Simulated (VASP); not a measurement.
# CuRe: structure and properties in VASP

Wanted: the relaxed cell of CuRe and its properties. The steps: relaxing cell and atoms (AM05), second relaxation, density, ELF and potential (AM05), band structure (AM05), total and projected DOS (AM05), core-level energies (AM05), bands along the symmetry lines (AM05 + SOC) and vibrations at Γ (AM05). The cell is invented: it takes the structure of a Materials Project entry for PtAu (space group 166 there), with all of its atoms replaced by other elements, volume scaled by an estimate. It may not be a known or stable phase.

Main program and level: VASP 6.6.1; AM05; plane waves and PAW (Re, Cu), in the first sound run; inputs show where later runs differ.

### 1. Starting point

Before any relaxation, the start is as follows. It takes space group R-3m (No. 166, trigonal). The conventional cell has a = 2.687 Å, b = 2.687 Å, c = 13.589 Å, α = 90.00°, β = 90.00°, γ = 120.00°. Nearest to Re lie 6 Re at 2.69 Å and 6 Cu at 2.74 Å. Nearest to Cu lie 6 Cu at 2.69 Å and 6 Re at 2.74 Å. It derives from PtAu. it takes the structure of a Materials Project entry for PtAu (space group 166 there), with all of its atoms replaced by other elements, volume scaled by an estimate. Farther neighbours are not listed.

As a file:

```
Re Cu
1.0
     1.34326    0.77553    4.52955
    -1.34326    0.77553    4.52955
     0.00000   -1.55107    4.52955
Re Cu
1 1
Cartesian
  0.0000 0.0000 6.7943
  0.0000 0.0000 0.0000
```

### 2. Relaxing cell and atoms (AM05)

Properties are meant for the cell that this level of theory prefers, so cell and atoms are relaxed first (ISIF = 3) until forces and stress are small; EDIFFG sets the threshold. AM05 is built from the electron gas and the surface model, and does well on lattice constants.

Input file INCAR:

```
SYSTEM = CuRe
PREC = Accurate
ENCUT = 400
EDIFF = 1E-06
NELM = 100
ISMEAR = 1
SIGMA = 0.2
LREAL = .FALSE.
ALGO = Normal
GGA = AM
LORBIT = 11
LWAVE = .FALSE.
LCHARG = .FALSE.
IBRION = 2
NSW = 60
ISIF = 3
EDIFFG = -0.01
```

Input file POSCAR:

```
CuRe
1.0
    1.3432620000      0.7755330000      4.5295500000
   -1.3432620000      0.7755330000      4.5295500000
    0.0000000000     -1.5510660000      4.5295500000
Re Cu
1 1
Direct
    0.5000000000      0.5000000000      0.5000000000
    0.0000000000      0.0000000000      0.0000000000
```

Input file KPOINTS:

```
Automatic mesh
0
Gamma
8 8 8
0 0 0
```

The projector-augmented-wave data sets are Re and Cu (PBE family, release 64).

Launch:

```console
> mpirun -np 1 vasp_std
```

What it wrote:

```text
[banner, memory and clock lines left out]
running    1 mpi-ranks, on    1 nodes
 distrk:  each k-point on    1 cores,    1 groups
 distr:  one band on    1 cores,    1 groups

 POSCAR found type information on POSCAR ReCu
 POSCAR found :  2 types and       2 ions
|                                                                             |
|               ----> ADVICE to this user running VASP <----                  |
|                                                                             |
|     You enforced a specific xc type in the INCAR file but a different       |
|     [... a line on the potential file left out ...]
|     I HOPE YOU KNOW WHAT YOU ARE DOING!                                     |
|                                                                             |

 LDA part: xc-table for (Slater+PW92), standard interpolation
 POSCAR, INCAR and KPOINTS ok, starting setup
 FFT: planning ... GRIDC
 FFT: planning ... GRID_SOFT
 FFT: planning ... GRID
 WAVECAR not read
 entering main loop
       N       E                     dE             d eps       ncg     rms          rms(c)
DAV:   1     0.605161712059E+02    0.60516E+02   -0.78158E+03  2569   0.175E+03
DAV:   2    -0.161462891051E+02   -0.76662E+02   -0.70375E+02  2600   0.322E+02
DAV:   3    -0.188005373001E+02   -0.26542E+01   -0.25456E+01  2462   0.604E+01
DAV:   4    -0.188876714866E+02   -0.87134E-01   -0.85689E-01  2569   0.108E+01
DAV:   5    -0.188888213836E+02   -0.11499E-02   -0.11494E-02  2448   0.106E+00    0.283E+01
DAV:   6    -0.214517746786E+02   -0.25630E+01   -0.41568E+01  2493   0.282E+02    0.180E+01
DAV:   7    -0.165349606132E+02    0.49168E+01   -0.13493E+01  2475   0.124E+02    0.510E+00
DAV:   8    -0.165774207727E+02   -0.42460E-01   -0.15837E+00  3103   0.459E+01    0.269E+00
DAV:   9    -0.164810771765E+02    0.96344E-01   -0.65269E-01  2834   0.397E+01    0.110E+00
DAV:  10    -0.164629007709E+02    0.18176E-01   -0.70885E-02  2842   0.111E+01    0.165E-01
DAV:  11    -0.164628508780E+02    0.49893E-04   -0.40699E-03  2817   0.801E-01    0.789E-02
DAV:  12    -0.164627457640E+02    0.10511E-03   -0.70565E-04  2898   0.127E+00    0.497E-02
DAV:  13    -0.164627110091E+02    0.34755E-04   -0.97853E-05  3041   0.425E-01    0.135E-02
DAV:  14    -0.164627086886E+02    0.23205E-05   -0.13631E-05  2782   0.150E-01    0.378E-03
DAV:  15    -0.164627085504E+02    0.13824E-06   -0.15043E-06  1137   0.189E-02
   1 F= -.16462709E+02 E0= -.16461821E+02  d E =-.164627E+02
 curvature:   0.00 expect dE= 0.000E+00 dE for cont linesearch  0.000E+00
 trial: gam= 0.00000 g(F)=  0.197E-58 g(S)=  0.681E+00 ort = 0.000E+00 (trialstep = 0.100E+01)
 search vector abs. value=  0.681E+00
 bond charge predicted
       N       E                     dE             d eps       ncg     rms          rms(c)
DAV:   1    -0.336737184522E+02   -0.17211E+02   -0.31525E+02  2138   0.958E+02    0.562E+01
DAV:   2    -0.587873115760E+02   -0.25114E+02   -0.35832E+02  2260   0.874E+02    0.390E+01
DAV:   3    -0.209688691000E+02    0.37818E+02   -0.97550E+01  2507   0.204E+02    0.147E+01
DAV:   4    -0.163373232868E+02    0.46315E+01   -0.28534E+01  2808   0.195E+02    0.887E+00
DAV:   5    -0.159339572444E+02    0.40337E+00   -0.31164E+00  2868   0.780E+01    0.326E+00
DAV:   6    -0.159533101612E+02   -0.19353E-01   -0.18904E-01  2812   0.740E+00    0.106E+00
DAV:   7    -0.159463998875E+02    0.69103E-02   -0.15820E-01  2874   0.208E+01    0.865E-01
DAV:   8    -0.159398632566E+02    0.65366E-02   -0.13626E-02  3008   0.485E+00    0.434E-01
DAV:   9    -0.159379484594E+02    0.19148E-02   -0.38831E-03  2853   0.302E+00    0.123E-01
DAV:  10    -0.159378879380E+02    0.60521E-04   -0.69570E-04  3151   0.987E-01    0.406E-02
DAV:  11    -0.159378840829E+02    0.38550E-05   -0.29511E-05  2844   0.100E-01    0.201E-02
DAV:  12    -0.159378774842E+02    0.65987E-05   -0.60283E-05  2858   0.447E-01    0.175E-02
DAV:  13    -0.159378748939E+02    0.25903E-05   -0.63150E-06  1878   0.863E-02    0.750E-03
DAV:  14    -0.159378742624E+02    0.63152E-06   -0.10297E-06   955   0.630E-02
   2 F= -.15937874E+02 E0= -.15937686E+02  d E =0.524834E+00
[... from here on, the cycles between the ionic steps are left out ...]
   3 F= -.16580559E+02 E0= -.16579619E+02  d E =-.117850E+00
   4 F= -.16580923E+02 E0= -.16579987E+02  d E =-.118214E+00
   5 F= -.16580938E+02 E0= -.16580005E+02  d E =-.118229E+00
   6 F= -.16584061E+02 E0= -.16582935E+02  d E =-.312354E-02
   7 F= -.16584489E+02 E0= -.16583406E+02  d E =-.355128E-02
   8 F= -.16584489E+02 E0= -.16583404E+02  d E =-.355136E-02
   9 F= -.16584381E+02 E0= -.16583273E+02  d E =-.344309E-02
  10 F= -.16584484E+02 E0= -.16583394E+02  d E =-.354588E-02
  11 F= -.16584421E+02 E0= -.16583329E+02  d E =0.628058E-04
  12 F= -.16584503E+02 E0= -.16583413E+02  d E =-.198861E-04
 curvature:  -0.13 expect dE=-0.234E-05 dE for cont linesearch -0.382E-06
 ZBRENT: interpolating
 opt :   0.3268  next Energy=   -16.584504 (dE=-0.202E-04)
 bond charge predicted
       N       E                     dE             d eps       ncg     rms          rms(c)
DAV:   1    -0.165845065711E+02   -0.29820E-05   -0.61137E-05  2154   0.374E-01    0.223E-02
DAV:   2    -0.165845082993E+02   -0.17282E-05   -0.47560E-05  2742   0.345E-01    0.190E-02
DAV:   3    -0.165845028971E+02    0.54022E-05   -0.18515E-05  2723   0.231E-01    0.451E-03
DAV:   4    -0.165845027049E+02    0.19217E-06   -0.24953E-07   860   0.148E-02
  13 F= -.16584503E+02 E0= -.16583412E+02  d E =-.191746E-04
 curvature:  -0.12 expect dE=-0.211E-05 dE for cont linesearch -0.932E-07
 trial: gam= 0.09865 g(F)=  0.182E-58 g(S)=  0.176E-04 ort =-0.112E-04 (trialstep = 0.728E+00)
 search vector abs. value=  0.170E-04
 reached required accuracy - stopping structural energy minimisation
```

Elapsed: 3.2 min, on 1 MPI rank of AMD EPYC 9R14 (Zen 4), shared host; peak memory 0.17 GiB.

The logs omit lines about the potential files and the build; timing stands in the text.

From OUTCAR (step 2):

```text
ion  position               nearest neighbor table
   1  0.500  0.500  0.500-   2 2.74   2 2.74   2 2.74   2 2.74   2 2.74   2 2.74
   2  0.000  0.000  0.000-   1 2.74   1 2.74   1 2.74   1 2.74   1 2.74   1 2.74

  LATTYP: Found a trigonal (rhomboedric) cell.
 ALAT       =     4.7877580805
 COS(alpha) =     0.8425700655

 Subroutine GETGRP returns: Found 12 space group operations
 (whereof 12 operations were pure point group operations)

The static configuration has the point symmetry D_3d.

 Found     65 irreducible k-points:

   k-points           NKPTS =     65   k-points in BZ     NKDIM =     65   number of bands    NBANDS=     13

   dimension x,y,z NGX =    32 NGY =   32 NGZ =   32
   dimension x,y,z NGXF=    64 NGYF=   64 NGZF=   64

   ENCUT  =  400.0 eV  29.40 Ry    5.42 a.u.   7.81  7.81  7.81*2*pi/ulx,y,z

   NELECT =      18.0000    total number of electrons

 k-points in reciprocal lattice and weights: Automatic mesh
   0.00000000  0.00000000  0.00000000       0.002
   0.12500000  0.00000000  0.00000000       0.012
   0.25000000  0.00000000  0.00000000       0.012
   0.37500000 -0.00000000 -0.00000000       0.012
   0.50000000  0.00000000  0.00000000       0.006
   0.12500000  0.12500000  0.00000000       0.012
   0.25000000  0.12500000 -0.00000000       0.023
   0.37500000  0.12500000  0.00000000       0.023
   0.50000000  0.12500000 -0.00000000       0.023
[...]
-0.37500000  0.50000000  0.37500000       0.012
   0.50000000  0.50000000  0.50000000       0.002

 average (electrostatic) potential at core
       1 -38.9383       2 -63.2819

 E-fermi :   8.0618

 k-point     1 :       0.0000    0.0000    0.0000
  band No.  band energies     occupation
    ...
      6       4.9269      2.00000
      7       4.9269      2.00000
      8       6.8136      2.00000
      9       6.8136      2.00000
     10       7.1593      2.00000
     11      10.3726     -0.00000
     12      10.3726     -0.00000
     13      14.8123      0.00000

 k-point     2 :       0.1250    0.0000    0.0000
  band No.  band energies     occupation
    ...
      6       4.8290      2.00000
      7       5.0062      2.00000
      8       6.0314      2.00000
      9       6.6134      2.00000
     10       7.3979      2.00003
     11      10.0932     -0.00000
     12      11.3614     -0.00000
     13      14.9527      0.00000

 k-point     3 :       0.2500    0.0000    0.0000
  band No.  band energies     occupation
    ...
      5       4.6070      2.00000
      6       5.0051      2.00000
      7       5.2544      2.00000
      8       5.3864      2.00000
      9       6.5077      2.00000
     10       9.1722     -0.00000
     11       9.4476     -0.00000
     12      12.6025      0.00000
     13      15.8556      0.00000

  Total       -0.0135281     -0.0135281      0.0190747      0.0000000      0.0000000      0.0000000
  in kB       -0.8261647     -0.8261653      1.1648986      0.0000000      0.0000000      0.0000000
  external PRESSURE =      -0.1624771 kB  Pullay stress =       0.0000000 kB

  energy-cutoff  :      400.00
  volume of cell :       26.23
      direct lattice vectors                 reciprocal lattice vectors
     1.315515296  0.759513413  4.376197769     0.380079199  0.219438741  0.076169623
    -1.315515296  0.759513413  4.376197769    -0.380079199  0.219438741  0.076169623
    -0.000000000 -1.519026825  4.376197769     0.000000000 -0.438877481  0.076169623

 POSITION                                       TOTAL-FORCE (eV/Angst)
 -----------------------------------------------------------------------------------
     -0.00000      0.00000      6.56430         0.000000      0.000000      0.000000
     -1.31552     -0.75951      8.75240        -0.000000     -0.000000     -0.000000
 -----------------------------------------------------------------------------------
    total drift:                               -0.000000     -0.000000     -0.000000

  FREE ENERGIE OF THE ION-ELECTRON SYSTEM (eV)
  ---------------------------------------------------
  free  energy   TOTEN  =       -16.5845027049 eV

  energy  without entropy=      -16.5812307604  energy(sigma->0) =      -16.58341206

 reached required accuracy - stopping structural energy minimisation

 total charge
# of ion       s       p       d       tot
------------------------------------------
    1        0.649   0.635   4.872   6.156
    2        0.457   0.482   9.121  10.059
--------------------------------------------------
tot          1.105   1.117  13.993  16.215

[... 3 further parts left out ...]
```

CONTCAR:

```
CuRe
   1.00000000000000
     1.3155152956674805    0.7595134125512235    4.3761977690733307
    -1.3155152956674805    0.7595134125512235    4.3761977690733307
    -0.0000000000000000   -1.5190268251024470    4.3761977690733307
  Re              Cu
     1     1
Direct
     0.5000000000000000    0.5000000000000000    0.5000000000000000
     0.0000000000000000    1.0000000000000000    1.0000000000000000
```

The k-mesh is coarse for a metal. The PAW data sets were made with PBE, which is usual practice but a small mismatch for other functionals. The data set Re keeps the semicore shell frozen, which is cheaper and a little less accurate. The run keeps the 12 symmetry operations of its start, so it cannot find a distortion of lower symmetry.

Relaxation path:

| step | energy less that of the first step (eV) | largest force (eV/Å) | pressure (GPa) | volume (Å³) |
| --- | --- | --- | --- | --- |
| 1 | 0.0000 | 0.0000 | -17.36 | 28.31 |
| 2 | 0.5248 | 0.0000 | 62.56 | 22.48 |
| 3 | -0.1179 | 0.0000 | -1.09 | 26.39 |
| 4 | -0.1182 | 0.0000 | -0.20 | 26.31 |
| 5 | -0.1182 | 0.0000 | 0.21 | 26.27 |
| 6 | -0.1214 | 0.0000 | 0.33 | 26.19 |
| 7 | -0.1218 | 0.0000 | 0.31 | 26.21 |
| 8 | -0.1218 | 0.0000 | -0.19 | 26.21 |
| 9 | -0.1217 | 0.0000 | 0.28 | 26.20 |
| 10 | -0.1218 | 0.0000 | 0.30 | 26.21 |
| 11 | -0.1217 | 0.0000 | -0.59 | 26.28 |
| 12 | -0.1218 | 0.0000 | 0.04 | 26.23 |
| 13 | -0.1218 | 0.0000 | -0.02 | 26.23 |

| conventional cell, symmetrised | before | after | change |
| --- | --- | --- | --- |
| a (Å) | 2.687 | 2.631 | -2.1 % |
| b (Å) | 2.687 | 2.631 | -2.1 % |
| c (Å) | 13.589 | 13.129 | -3.4 % |
| volume (Å³/atom) | 14.16 | 13.12 | -7.3 % |

The relaxed structure:

```xyz
2
Lattice="1.3155 0.7595 4.3762 -1.3155 0.7595 4.3762 0.0000 -1.5190 4.3762" Properties=species:S:1:pos:R:3 pbc="T T T"
Re    0.0000    0.0000    6.5643
Cu    0.0000    0.0000    0.0000
```

Numbers from this step:

| Item | Value |
| --- | --- |
| electrons | 18 |
| bands | 13 |
| irreducible k-points | 65 |
| symmetry operations | 12 |
| free energy (TOTEN) | -16.58 eV |
| energy at zero smearing | -16.58 eV |
| Fermi energy | 8.062 eV |
| pressure | -0.01625 GPa |
| metallic | yes |
| SCF cycles over all ionic steps | 97 |

It ends with forces that vanish by symmetry and a pressure of -0.02 GPa.

[end of part 1 of 5]

[Lines on the potential files, build, host, timing and source positions are cut from VASP's logs without a mark.]

[Logs are printed without paths, hosts, clocks, repeated set-up lines and the standing remarks that a program may print on its own settings, such as how far it seeks lower states.]

[Hosts, paths, dates, database ids (printed as entryN), source tags and the programs' standing remarks are cut or masked in the printed files.]

[A measured line is paired with the nearest computed mode of its activity, which favours agreement.]

[In band tables of VASP the shares of atoms and orbitals are scaled to a sum of 1 inside the atoms' spheres.]
